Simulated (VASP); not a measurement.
All values below come from PBE GGA with D3 dispersion (zero damping), VASP's PBE PAW potentials (set 64) (plane waves; VASP 6.6.1).

The input files of a VASP run:

### INCAR
```
! general
SYSTEM =EuO
PREC   =Accurate
ENCUT  =520
LREAL  =F
LASPH  =T

! electronic loop
EDIFF  =1E-6
NELM   =100
ALGO   =Normal
LMAXMIX=6

! smearing
ISMEAR =0
SIGMA  =0.05

! functional
GGA    =PE
IVDW   =11

! ions
IBRION =2
NSW    =60
ISIF   =3
EDIFFG =-0.01

! output
LWAVE  =F
LCHARG =F
```

**POSCAR**
```
EuO
1
   -0.0000000000     2.4655815010     2.4655815010
    2.4655815010     0.0000000000     2.4655815010
    2.4655815010     2.4655815010    -0.0000000000
Eu O
1 1
Direct
  0.0000000000   0.0000000000   0.0000000000
  0.5000000000   0.5000000000   0.5000000000
```

**KPOINTS**
```
kpoints
0
gamma
  8 8 8
0 0 0
```

POTCAR, in this order: Eu_2 O (PBE.64 set). Program: vasp_std.

Output

**OUTCAR**
```
 ion  position               nearest neighbor table
   1  0.000  0.000  0.000-   2 2.47   2 2.47   2 2.47   2 2.47   2 2.47   2 2.47
   2  0.500  0.500  0.500-   1 2.47   1 2.47   1 2.47   1 2.47   1 2.47   1 2.47
  LATTYP: Found a face centered cubic cell.
 ALAT       =     4.9311630020
 Subroutine PRICEL returns:
 Original cell was already a primitive cell.
 Subroutine GETGRP returns: Found 48 space group operations
The static configuration has the point symmetry O_h .
The dynamic configuration has the point symmetry O_h .
 Subroutine INISYM returns: Found 48 space group operations
 Subroutine IBZKPT returns following result:
 Found     29 irreducible k-points:

 Following reciprocal coordinates:
            Coordinates               Weight
  0.000000  0.000000  0.000000      1.000000
  0.125000  0.000000  0.000000      8.000000
  0.250000  0.000000  0.000000      8.000000
  0.375000  0.000000  0.000000      8.000000
  0.500000  0.000000  0.000000      4.000000
  0.125000  0.125000  0.000000      6.000000
  0.250000  0.125000  0.000000     24.000000
  0.375000  0.125000  0.000000     24.000000
  0.500000  0.125000  0.000000     24.000000
...
```

**OSZICAR**
```
       N       E                     dE             d eps       ncg     rms          rms(c)
DAV:   1     0.939621750929E+02    0.93962E+02   -0.61777E+03   654   0.122E+03
DAV:   2    -0.601281327198E+01   -0.99975E+02   -0.93202E+02   956   0.323E+02
DAV:   3    -0.150116764510E+02   -0.89989E+01   -0.87016E+01  1003   0.101E+02
DAV:   4    -0.151494685093E+02   -0.13779E+00   -0.13751E+00  1008   0.107E+01
DAV:   5    -0.151507787329E+02   -0.13102E-02   -0.13095E-02   991   0.820E-01    0.175E+01
DAV:   6    -0.132830696343E+02    0.18677E+01   -0.12889E+01  1009   0.304E+01    0.175E+01
DAV:   7    -0.132003474190E+02    0.82722E-01   -0.51537E-01   980   0.695E+00    0.105E+01
DAV:   8    -0.132118278924E+02   -0.11480E-01   -0.78326E-02   998   0.375E+00    0.507E-01
DAV:   9    -0.132116939448E+02    0.13395E-03   -0.26045E-03   819   0.486E-01    0.130E-01
DAV:  10    -0.132120740050E+02   -0.38006E-03   -0.63601E-04   923   0.290E-01    0.700E-02
DAV:  11    -0.132120805760E+02   -0.65710E-05   -0.24544E-05  1009   0.671E-02    0.227E-02
DAV:  12    -0.132120842216E+02   -0.36456E-05   -0.77661E-06   710   0.275E-02    0.153E-03
DAV:  13    -0.132120843381E+02   -0.11651E-06   -0.25828E-07   487   0.598E-03
   1 F= -.13688763E+02 E0= -.13688763E+02  d E =-.136888E+02
```

File OUTCAR:
```
------------------------ aborting loop because EDIFF is reached ----------------------------------------
 Edisp (eV)   -0.47668
  FORCE on cell =-STRESS in cart. coord.  units (eV):
  Direction    XX          YY          ZZ          XY          YZ          ZX
  --------------------------------------------------------------------------------------
  Total       0.00544     0.00544     0.00544    -0.00000     0.00000     0.00000
  in kB       0.29086     0.29086     0.29086    -0.00000     0.00000     0.00000
  external pressure =        0.29 kB  Pullay stress =        0.00 kB
  volume of cell :       29.98
      direct lattice vectors                 reciprocal lattice vectors
     0.000000000  2.465581501  2.465581501    -0.202791917  0.202791917  0.202791917
     2.465581501  0.000000000  2.465581501     0.202791917 -0.202791917  0.202791917
     2.465581501  2.465581501  0.000000000     0.202791917  0.202791917 -0.202791917
  FREE ENERGIE OF THE ION-ELECTRON SYSTEM (eV)
  ---------------------------------------------------
  free  energy   TOTEN  =       -13.6887625522 eV

  energy  without entropy=      -13.6887625522  energy(sigma->0) =      -13.68876255

 reached required accuracy - stopping structural energy minimisation
```
(Selected blocks of OUTCAR.)

The 4f electrons are frozen in the core of the lanthanide potential, so 4f levels, which can set the real gap, and their magnetism are missing.

The compound is EuO in the rock salt structure. It was relaxed first, which changed the volume by -12 %. The start is the result of an earlier pass.
